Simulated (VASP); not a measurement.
# 1T-HfTe2 monolayer and its bilayer, part 8 of 8

What are the lattice, gap and band positions of 1T-HfTe2 monolayer, and what does a second sheet change?

VASP 6.6.1, plane waves and PAW; the level of theory is named at each step.

So far. Step 12 (A rigid stacking): Energy at zero smearing: -196.55733 eV. Step 13 (Relaxing the bilayer): The run ended after 17 ionic steps, 0.013 eV below its first step, once the forces on the free atoms met EDIFFG = -0.004.

## Step 14: Levels and bands of the bilayer

Level of this step: r2SCAN with rVV10; plane waves and PAW (Hf, Te) (VASP).

The same static run as for one sheet shows what the neighbour does to the levels.

INCAR reads:

```
SYSTEM = HfTe2
PREC = Normal
ENCUT = 350
EDIFF = 1E-06
NELM = 120
ISMEAR = 0
SIGMA = 0.03
LREAL = .FALSE.
ALGO = Normal
METAGGA = R2SCAN
LUSE_VDW = .TRUE.
IVDW_NL = 2
BPARAM = 11.95
CPARAM = 0.0093
LASPH = .TRUE.
NBANDS = 22
LORBIT = 11
LWAVE = .FALSE.
LCHARG = .FALSE.
KPAR = 4
IDIPOL = 3
LDIPOL = .TRUE.
DIPOL = 0.5 0.5 0.5
LVHAR = .TRUE.
LVACPOTAV = .TRUE.
NEDOS = 1500
```

POSCAR reads:

```
HfTe2
1.0
    3.9548727470      0.0000000000      0.0000000000
   -1.9774363735      3.4250202676      0.0000000000
    0.0000000000      0.0000000000     27.0815745384
Hf Te
2 4
Direct
    0.0000000000      0.0000000000      0.3744896834
    0.0000000000      0.0000000000      0.6255103166
    0.3333333300      0.6666666700      0.3099205823
    0.6666666700      0.3333333300      0.4388375760
    0.3333333300      0.6666666700      0.5611624240
    0.6666666700      0.3333333300      0.6900794177
```

KPOINTS reads:

```
Automatic mesh
0
Gamma
9 9 1
0 0 0
```

KPOINTS_OPT reads:

```
Line mode
14
Line-mode
Reciprocal
  0.00000000   0.00000000   0.00000000 GAMMA
  0.50000000   0.00000000   0.00000000 M

  0.50000000   0.00000000   0.00000000 M
  0.33333333   0.33333333   0.00000000 K

  0.33333333   0.33333333   0.00000000 K
  0.00000000   0.00000000   0.00000000 GAMMA
```

PAW data sets: Hf and Te (PBE family, release 64).

On the command line:

```sh
$ mpirun -np 4 vasp_std
```

Log:

```text
[... set-up lines as in an earlier step ...]
 entering main loop
       N       E                     dE             d eps       ncg     rms          rms(c)
Total rVV10 correction in eV:      1.1079332    55.1086033
Total rVV10 correction in eV:      1.1079332    55.1086033
Total rVV10 correction in eV:      1.1079332    55.1086033
Total rVV10 correction in eV:      1.1079332    55.1086033
DAV:   1    -0.914228186187E+01   -0.91423E+01   -0.84678E+03   528   0.794E+02
DAV:   2    -0.183375906959E+03   -0.17423E+03   -0.16996E+03   800   0.156E+02
DAV:   3    -0.199606473223E+03   -0.16231E+02   -0.16049E+02   666   0.543E+01
DAV:   4    -0.200298068070E+03   -0.69159E+00   -0.68942E+00   824   0.125E+01
DAV:   5    -0.200310042844E+03   -0.11975E-01   -0.11965E-01   784   0.189E+00    0.147E+01
Total rVV10 correction in eV:      1.1135778    55.1086873
Total rVV10 correction in eV:      1.1135778    55.1086873
Total rVV10 correction in eV:      1.1135778    55.1086873
Total rVV10 correction in eV:      1.1135778    55.1086873
DAV:   6    -0.196547363359E+03    0.37627E+01   -0.63756E+00   758   0.992E+00    0.117E+01
Total rVV10 correction in eV:      1.1094860    55.1094663
Total rVV10 correction in eV:      1.1094860    55.1094663
Total rVV10 correction in eV:      1.1094860    55.1094663
Total rVV10 correction in eV:      1.1094860    55.1094663
DAV:   7    -0.196586497830E+03   -0.39134E-01   -0.79315E-01   648   0.437E+00    0.354E+00
Total rVV10 correction in eV:      1.1119681    55.1099561
Total rVV10 correction in eV:      1.1119681    55.1099561
Total rVV10 correction in eV:      1.1119681    55.1099561
Total rVV10 correction in eV:      1.1119681    55.1099561
DAV:   8    -0.196602624380E+03   -0.16127E-01   -0.24306E-01   716   0.202E+00    0.115E+00
Total rVV10 correction in eV:      1.1152900    55.1098808
Total rVV10 correction in eV:      1.1152900    55.1098808
Total rVV10 correction in eV:      1.1152900    55.1098808
Total rVV10 correction in eV:      1.1152900    55.1098808
DAV:   9    -0.196607729334E+03   -0.51050E-02   -0.27177E-02   708   0.742E-01    0.631E-01
Total rVV10 correction in eV:      1.1177848    55.1097521
Total rVV10 correction in eV:      1.1177848    55.1097521
Total rVV10 correction in eV:      1.1177848    55.1097521
Total rVV10 correction in eV:      1.1177848    55.1097521
DAV:  10    -0.196608439085E+03   -0.70975E-03   -0.79520E-03   730   0.382E-01    0.253E-01
Total rVV10 correction in eV:      1.1184222    55.1095829
Total rVV10 correction in eV:      1.1184222    55.1095829
Total rVV10 correction in eV:      1.1184222    55.1095829
Total rVV10 correction in eV:      1.1184222    55.1095829
DAV:  11    -0.196608830356E+03   -0.39127E-03   -0.12742E-03   740   0.162E-01    0.160E-01
Total rVV10 correction in eV:      1.1200828    55.1093107
Total rVV10 correction in eV:      1.1200828    55.1093107
Total rVV10 correction in eV:      1.1200828    55.1093107
Total rVV10 correction in eV:      1.1200828    55.1093107
DAV:  12    -0.196609559850E+03   -0.72949E-03   -0.55040E-04   672   0.123E-01    0.518E-02
Total rVV10 correction in eV:      1.1202028    55.1092119
Total rVV10 correction in eV:      1.1202028    55.1092119
Total rVV10 correction in eV:      1.1202028    55.1092119
Total rVV10 correction in eV:      1.1202028    55.1092119
DAV:  13    -0.196609687102E+03   -0.12725E-03   -0.73260E-05   782   0.380E-02    0.274E-02
Total rVV10 correction in eV:      1.1213058    55.1088110
Total rVV10 correction in eV:      1.1213058    55.1088110
Total rVV10 correction in eV:      1.1213058    55.1088110
Total rVV10 correction in eV:      1.1213058    55.1088110
DAV:  14    -0.196610405766E+03   -0.71866E-03   -0.39754E-04   600   0.958E-02    0.224E-02
Total rVV10 correction in eV:      1.1213912    55.1087602
Total rVV10 correction in eV:      1.1213912    55.1087602
Total rVV10 correction in eV:      1.1213912    55.1087602
Total rVV10 correction in eV:      1.1213912    55.1087602
DAV:  15    -0.196610464730E+03   -0.58964E-04   -0.17592E-05   668   0.226E-02    0.123E-02
Total rVV10 correction in eV:      1.1217839    55.1086100
Total rVV10 correction in eV:      1.1217839    55.1086100
Total rVV10 correction in eV:      1.1217839    55.1086100
Total rVV10 correction in eV:      1.1217839    55.1086100
DAV:  16    -0.196610697722E+03   -0.23299E-03   -0.64032E-05   558   0.438E-02    0.740E-03
Total rVV10 correction in eV:      1.1220783    55.1086034
Total rVV10 correction in eV:      1.1220783    55.1086034
Total rVV10 correction in eV:      1.1220783    55.1086034
Total rVV10 correction in eV:      1.1220783    55.1086034
DAV:  17    -0.196610805016E+03   -0.10729E-03   -0.59367E-05   552   0.703E-02    0.664E-03
Total rVV10 correction in eV:      1.1221433    55.1086034
Total rVV10 correction in eV:      1.1221433    55.1086034
Total rVV10 correction in eV:      1.1221433    55.1086034
Total rVV10 correction in eV:      1.1221433    55.1086034
DAV:  18    -0.196610859942E+03   -0.54926E-04   -0.14845E-05   566   0.230E-02    0.414E-03
Total rVV10 correction in eV:      1.1221731    55.1086035
Total rVV10 correction in eV:      1.1221731    55.1086035
Total rVV10 correction in eV:      1.1221731    55.1086035
Total rVV10 correction in eV:      1.1221731    55.1086035
DAV:  19    -0.196610946970E+03   -0.87028E-04   -0.36504E-05   588   0.351E-02    0.321E-03
Total rVV10 correction in eV:      1.1221654    55.1086136
Total rVV10 correction in eV:      1.1221654    55.1086136
Total rVV10 correction in eV:      1.1221654    55.1086136
Total rVV10 correction in eV:      1.1221654    55.1086136
DAV:  20    -0.196610988665E+03   -0.41695E-04   -0.61566E-06   548   0.168E-02    0.357E-03
Total rVV10 correction in eV:      1.1221528    55.1086197
Total rVV10 correction in eV:      1.1221528    55.1086197
Total rVV10 correction in eV:      1.1221528    55.1086197
Total rVV10 correction in eV:      1.1221528    55.1086197
DAV:  21    -0.196611014590E+03   -0.25925E-04   -0.12707E-06   398   0.107E-02    0.144E-03
Total rVV10 correction in eV:      1.1221504    55.1086211
Total rVV10 correction in eV:      1.1221504    55.1086211
Total rVV10 correction in eV:      1.1221504    55.1086211
Total rVV10 correction in eV:      1.1221504    55.1086211
DAV:  22    -0.196611029308E+03   -0.14718E-04   -0.10210E-06   422   0.753E-03    0.146E-03
Total rVV10 correction in eV:      1.1221511    55.1086160
Total rVV10 correction in eV:      1.1221511    55.1086160
Total rVV10 correction in eV:      1.1221511    55.1086160
Total rVV10 correction in eV:      1.1221511    55.1086160
DAV:  23    -0.196611032242E+03   -0.29331E-05   -0.24811E-07   352   0.421E-03    0.461E-04
Total rVV10 correction in eV:      1.1221499    55.1086084
Total rVV10 correction in eV:      1.1221499    55.1086084
Total rVV10 correction in eV:      1.1221499    55.1086084
Total rVV10 correction in eV:      1.1221499    55.1086084
DAV:  24    -0.196611036677E+03   -0.44350E-05   -0.64149E-07   404   0.454E-03    0.381E-04
Total rVV10 correction in eV:      1.1221501    55.1086076
Total rVV10 correction in eV:      1.1221501    55.1086076
Total rVV10 correction in eV:      1.1221501    55.1086076
Total rVV10 correction in eV:      1.1221501    55.1086076
DAV:  25    -0.196611037163E+03   -0.48649E-06   -0.96319E-08   324   0.253E-03
 [... a notice as in an earlier step ...]

Total rVV10 correction in eV:      1.1221498    55.1086071
Total rVV10 correction in eV:      1.1221498    55.1086071
Total rVV10 correction in eV:      1.1221498    55.1086071
Total rVV10 correction in eV:      1.1221498    55.1086071
Total rVV10 correction in eV:      1.1221497    55.1086072
Total rVV10 correction in eV:      1.1221497    55.1086072
Total rVV10 correction in eV:      1.1221497    55.1086072
Total rVV10 correction in eV:      1.1221497    55.1086072
   1 F= -.19661104E+03 E0= -.19661047E+03  d E =-.114318E-02
 Start KPOINTS_OPT (optional k-point list driver)
k-point batch [1-12\42]
       N       E                     dE             ncg
DAV:   1     0.538538423191E+03   -0.27785E+04      528
DAV:   2    -0.150675014414E+04   -0.20453E+04      806
DAV:   3    -0.172106804878E+04   -0.21432E+03      662
DAV:   4    -0.173229377141E+04   -0.11226E+02      814
DAV:   5    -0.173251448055E+04   -0.22071E+00      798
DAV:   6    -0.173252337860E+04   -0.88980E-02      828
DAV:   7    -0.173252361191E+04   -0.23331E-03      806
DAV:   8    -0.173252362274E+04   -0.10825E-04      716
DAV:   9    -0.173252362316E+04   -0.42643E-06      470
[...]
k-point batch [37-42\42]
       N       E                     dE             ncg
DAV:   1     0.394495289371E+04   -0.22567E+03      264
DAV:   2     0.295055844237E+04   -0.99439E+03      408
DAV:   3     0.284579164559E+04   -0.10477E+03      336
DAV:   4     0.284029210618E+04   -0.54995E+01      408
DAV:   5     0.284018017042E+04   -0.11194E+00      410
DAV:   6     0.284017600443E+04   -0.41660E-02      414
DAV:   7     0.284017584647E+04   -0.15796E-03      410
DAV:   8     0.284017583825E+04   -0.82172E-05      422
DAV:   9     0.284017583798E+04   -0.27135E-06      230
```

It took 2.7 min on 4 MPI ranks of Intel Xeon 6975P-C (Granite Rapids), shared host; peak memory 1.6 GiB; 11 min of CPU time.

OUTCAR, selected parts (step 14):

```text
   NELECT =      32.0000    total number of electrons

 E-fermi :   0.2659

 k-point     1 :       0.0000    0.0000    0.0000
  band No.  band energies     occupation
    ...
      8      -2.2094      2.00000
      9      -2.1806      2.00000
     10      -2.1806      2.00000
     11      -1.8545      2.00000
     12      -0.6917      2.00000
     13       0.3443      0.00022
     14       0.3443      0.00022
     15       0.4468      0.00000
     16       0.4468      0.00000
     17       1.1533      0.00000
    ...

  Total       -0.0567499     -0.0567499     -0.0655602     -0.0000000      0.0000000      0.0000000
  in kB       -0.2478598     -0.2478598     -0.2863396     -0.0000000      0.0000000      0.0000000
  external PRESSURE =      -0.2606864 kB  Pullay stress =       0.0000000 kB

 POSITION                                       TOTAL-FORCE (eV/Angst)
 -----------------------------------------------------------------------------------
      0.00000      0.00000     10.14177         0.000000      0.000000     -0.000714
      0.00000      0.00000     16.93980         0.000000     -0.000000      0.000714
     -0.00000      2.28335      8.39314        -0.000000     -0.000000     -0.001903
      1.97744      1.14167     11.88441        -0.000000      0.000000      0.001935
     -0.00000      2.28335     15.19716        -0.000000     -0.000000     -0.001935
      1.97744      1.14167     18.68844         0.000000      0.000000      0.001903
 -----------------------------------------------------------------------------------
    total drift:                               -0.000000     -0.000000      0.000000

  FREE ENERGIE OF THE ION-ELECTRON SYSTEM (eV)
  ---------------------------------------------------
  free  energy   TOTEN  =      -196.6110371630 eV

  energy  without entropy=     -196.6098939814  energy(sigma->0) =     -196.61046557

 vacuum level on the upper side and lower side of the slab         5.128         5.128

[... 9 parts as in an earlier step ...]

[... 9 further parts left out ...]
```

Numbers from this step:

```yaml
electronic_cycles: 25
fermi_energy: 0.2659 eV
vacuum_levels: 5.128, 5.128 eV
work_functions_of_the_upper_and_lower_face: 4.862, 4.862 eV
```

The electronic bands at the labelled points (eV, zero at the Fermi level; # counts the bands kept):

```
          point     #9    #10    #11    #12    #13   #14   #15   #16
              Γ   0.08   0.08   0.18   0.18   0.89  0.89  0.90  0.90
0.46 of the way  -1.49  -1.10  -0.98  -0.96   0.47  0.55  1.98  2.01
              M  -2.39  -1.79  -1.45  -1.29  -0.03  0.10  2.45  2.46
0.46 of the way  -2.57  -2.34  -2.28  -1.96   0.76  0.99  2.40  2.42
              K  -2.59  -2.59  -2.38  -2.38   1.57  1.63  2.01  2.01
0.54 of the way  -1.84  -1.81  -1.38  -1.04   0.96  1.10  1.52  1.66
              Γ   0.08   0.08   0.18   0.18   0.89  0.89  0.90  0.90
```

Of the projections kept (Hf, Te), the largest for each band there; the rest of the weight can lie on other orbitals:

```
point       #9      #10      #11      #12      #13      #14      #15      #16
    Γ  Te 0.94  Te 0.94  Te 0.94  Te 0.94  Hf 0.95  Hf 0.95  Hf 0.96  Hf 0.96
    M  Te 0.78  Te 0.82  Te 0.83  Te 0.83  Hf 0.85  Hf 0.82  Hf 0.99  Hf 0.99
    K  Te 0.66  Te 0.66  Te 0.63  Te 0.63  Hf 0.96  Hf 0.97  Hf 0.86  Hf 0.86
    Γ  Te 0.94  Te 0.94  Te 0.94  Te 0.94  Hf 0.95  Hf 0.95  Hf 0.96  Hf 0.96
```

The planar average of the electrostatic potential oscillates, so the rows of the table below give means over windows of 1 Å about each position, cut where the curve ends. Its maxima inside the range that stand out by 2 % of the span (Å: eV): 9.5: -4.11, 10.9: -4.16, 13.5: 3.92, 16.2: -4.16, 17.6: -4.11. Its minima: 8.4: -13.8, 10.1: -6.18, 11.8: -13.9, 15.3: -13.9, 17.0: -6.18, 18.7: -13.8.

Zero at the Fermi level. Table of planar average of the electrostatic potential by height; means over each step:

```csv
height (Å),planar average of the electrostatic potential (eV)
0,4.86
1,4.86
2,4.86
3,4.86
4,4.86
5,4.86
6,4.78
7,3.45
8,-8.57
9,-8.29
10,-5.57
11,-6.18
12,-11.6
13,1.44
14,2.12
15,-10.9
16,-6.73
17,-5.64
18,-7.55
19,-9.64
20,3.04
21,4.76
22,4.86
23,4.86
24,4.86
25,4.86
26,4.86
```

Density of states in the PAW spheres, an atom over height of the layer and energy from the Fermi level.

Ten even steps from '_' (0.00 states/eV) to '@' (1.35 states/eV), each cell a mean:
```
__==____==__
__::____::__
____________
..__....__..
::::::::::::
--::----::--
==--====--==
++##++++##++
**@@****@@**
--==----==--
::::....::::
====----====
::--------::
..::::::::..
..::....::..
____________
____________
____________
____________
____________
____________
____________
```
Columns: height of the layer (Å) from 8.4 to 18.7 (not evenly spaced); rows upwards: energy from the Fermi level (eV) from -7.9 to 0.5.

The map of layer states is cut here 0.5 eV above the Fermi level, so it leaves out the states above that.

The vacuum level lies 4.86 eV above the Fermi level at the upper face; both faces agree, as the slab has next to no dipole.

The program found no field-free point at its default tolerance, but its printed level agrees with the flat part of the planar average.

On this mesh the fine structure of the density of states is sampling noise, and high empty states may be cut by the number of bands.

## Step 15: Derived quantities

This step: monolayer and bilayer, r2SCAN + rVV10; plane waves and PAW (VASP 6.6.1).

This step runs nothing: it gathers the runs above.

This step gave:

```yaml
polarisability_per_area_of_the_slab_or_monolayer: 0.4731 Å
binding_energy: -19.37 meV/Å²
interlayer_gap: 3.313 Å
bilayer_gap: 0 eV
bilayer_level_below_vacuum: 4.862 eV
lattice_a: 3.955 Å
lattice_b: 3.955 Å
thickness: 3.491 Å
monolayer_gap: 0 eV
```

VASP counts both for electrons: a positive EFIELD is a field along -c, and a positive dipole, in electrons times A, points along -c. Field, by row:

```csv
EFIELD (eV/Å),dipole along z of the monolayer (e Å),energy change of the monolayer (eV)
-0.1,-0.0445,-0.002227
0,0,0
0.1,0.0445,-0.002228
```

Rigid sheets, 3.1 Å apart. Stackings, by row:

| stacking | energy above the lowest (meV/Å²) |
| --- | --- |
| same orientation, shift 0.00 0.00 | 0 |
| turned by 180 degrees, shift 0.33 0.67 | 2.965 |
| same orientation, shift 0.67 0.33 | 4.994 |
| turned by 180 degrees, shift 0.00 0.00 | 35.39 |
| same orientation, shift 0.33 0.67 | 35.66 |

The polarisability is the slope of the dipole against the field, as a volume for each unit of area.

## Step 16: Outcome

```yaml
lattice_a: 3.95 Å
monolayer_gap: 0 eV
binding_energy: -19.4 meV/Å²
interlayer_gap: 3.31 Å
bilayer_gap: 0 eV
polarisability_per_area_of_the_slab_or_monolayer: 0.473 Å
```

What this shows: The monolayer relaxes to a = 3.955 Å and has no gap. The work function is 4.79 eV at both faces. Of 5 rigid stackings the lowest has the upper sheet in the same orientation and shifted by (0.00, 0.00) in cell vectors, and the highest lies 35.7 meV/Å² above it. Relaxed, the sheets lie 3.31 Å apart and bind by 19.4 meV/Å². All runs are without spin polarisation. The bilayer keeps the monolayer's lattice, and only high-symmetry stackings were tried. The run with spin-orbit coupling gave no result. The smallest cell can't hold a superstructure such as a charge-density wave.

[Lines on the potential files, build, host, timing and source positions are cut from VASP's logs without a mark.]

[Logs are printed without paths, hosts, clocks, repeated set-up lines and the standing remarks that a program may print on its own settings, such as how far it seeks lower states.]

[Hosts, paths, dates, database ids (printed as entryN), source tags and the programs' standing remarks are cut or masked in the printed files.]

[Runs that stopped without an error message from VASP are left out.]

[In band tables of VASP the shares of atoms and orbitals are scaled to a sum of 1 inside the atoms' spheres.]
